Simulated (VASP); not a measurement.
Input:

```xyz
6
Lattice="4.2441 0.0000 0.0000 -2.1220 3.6755 0.0000 0.0000 0.0000 5.2001" Properties=species:S:1:pos:R:3 pbc="T T T"
As     0.0000     2.4503     1.3000
As     2.1220     1.2252     3.9001
Ta     0.0000     0.0000     0.0000
Ta     0.0000     0.0000     2.6001
Ta     0.0000     2.4503     3.9001
Ta     2.1220     1.2252     1.3000
```

These are PBE GGA, VASP's PBE PAW potentials (set 64) (plane waves; VASP) values and carry that method's errors. Numerical set-up: 300 eV cut-off, 4×4×3 Γ-centred mesh, Gaussian smearing of 0.10 eV, potentials As Ta_pv.

At this cut-off the stress carries a Pulay error, which pulls relaxed volumes low. Energy and stress use the plane-wave basis of the starting cell.

**Question.** The ions, cell shape and volume are relaxed. Which structure does the run end with?

**Answer.** 
```xyz
6
Lattice="4.6769 0.0000 0.0000 -2.3385 4.0503 0.0000 0.0000 0.0000 5.4439" Properties=species:S:1:pos:R:3 pbc="T T T"
As     0.0000     2.7002     1.3610
As     2.3385     1.3501     4.0830
Ta     0.0000     0.0000     0.0000
Ta     0.0000     0.0000     2.7220
Ta     0.0000     2.7002     4.0830
Ta     2.3385     1.3501     1.3610
```
Space group P6_3/mmc (194), at a tolerance of 0.03 Å.

**Question.** How do energy and volume change from the first to the last step?

**Answer.** The energy (σ→0) changes by -677.3 meV/atom and the volume by +27.1 %, in 11 ionic steps.

The structure was generated: Ta2As was put into an ordered model structure, which need not be its known phase. This run relaxes it. Symmetry was kept, so distortions that lower it aren't found. The k-mesh is coarse (spacing up to 0.39 per Å, 2π included), so the numbers may not be converged in it. The run is one of a series of settings (EDIFFG = -0.01, IBRION = 2, ISIF = 3, NSW = 50 against the base run), some of them coarse on purpose.
